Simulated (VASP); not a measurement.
A cell of InN (wurtzite) near equilibrium:

```xyz
4
Lattice="1.7691 -3.0641 0.0000 1.7691 3.0641 0.0000 0.0000 0.0000 5.7119" Properties=species:S:1:pos:R:3 pbc="T T T"
In     1.7691    -1.0214     2.8553
In     1.7691     1.0214     5.7113
N      1.7691    -1.0214     5.0214
N      1.7691     1.0214     2.1654
```

Method: PBEsol GGA, VASP's PBE PAW potentials (set 64) (plane waves; VASP).

```csv
run,ΔE (meV/atom),σxx,σyy,σzz,"largest shear component, with its sign (GPa)",largest force (eV/Å)
as it is,0.0,0.10,0.10,0.09,0.00,0.009
after one change,11.4,-5.42,-5.42,-5.28,0.00,0.010
```
Stress is in GPa, positive when the cell is compressed.

Q: Name the change that produced these shifts.
A. uniaxial strain of -1.5 % along y
B. isotropic strain of -4.0 %
C. isotropic strain of +1.5 %
D. uniaxial strain of -0.5 % along z

A: C, isotropic strain of +1.5 %

The compound is InN in the wurtzite structure.
